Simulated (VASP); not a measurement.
SiP2:

```
CELL_PARAMETERS angstrom
-2.20802 2.20802 3.14626
2.20802 -2.20802 3.14626
2.20802 2.20802 -3.14626
ATOMIC_POSITIONS crystal
Si 0.50000 0.50000 0.00000
P 0.50000 0.00000 0.50000
P 0.00000 0.50000 0.50000
```

The cell was built by a generator and needn't be a form met in nature.

```yaml
Program: VASP 6.6.1
Task: relaxation of cell and atoms
Functional: PBE
Potentials_or_basis: VASP PAW PBE potentials, release 64 (Si, P)
Cutoff: 520 eV
k_mesh: 7 × 7 × 7
Occupations: gaussian, width 0.15 eV
Spin: no spin polarisation
```

At the start: pressure 2.6 GPa; volume 20.45 Å³/atom.

Problem. Where does the relaxation end?

Solution. Over 14 steps the energy falls by 330.9 meV/atom and the volume is 17.63 Å³/atom (-13.8 %); space group I4/mmm (No. 139, to 0.05 Å).

Step by step:
```tsv
step	energy change (eV)	largest force (eV/Å)	pressure (GPa)	volume (Å³)
1	0.0000	0.0000	2.59	61.36
2	-0.1501	0.0000	-3.78	64.23
3	-0.1567	0.0000	-4.76	64.81
4	-0.3420	0.0000	-5.50	62.58
5	-0.8828	0.0000	-4.71	56.77
6	3.7635	0.0000	60.90	43.21
7	-0.9272	0.0000	-4.00	56.07
8	-0.9820	0.0000	-1.22	53.65
9	-0.9840	0.0000	-1.65	54.05
10	-0.9832	0.0000	-1.93	54.29
11	-0.9913	0.0000	-0.17	52.91
12	-0.9916	0.0000	-0.37	53.12
13	-0.9916	0.0000	-0.43	53.18
14	-0.9928	0.0000	-0.12	52.90
```

Final structure:
```
CELL_PARAMETERS angstrom
-2.37531 2.37531 2.34402
2.37531 -2.37531 2.34402
2.37531 2.37531 -2.34402
ATOMIC_POSITIONS crystal
Si 0.50000 0.50000 0.00000
P 0.50000 0.00000 0.50000
P 0.00000 0.50000 0.50000
```

Timing: the PBE cell relaxation behind this (3 atoms in its input) needed 50 s (wall time) on one MPI rank of Intel Xeon 6975P-C (Granite Rapids). The command was `mpirun -np 1 vasp_std > vasp.out`. The host was shared with other jobs, which can slow a run.
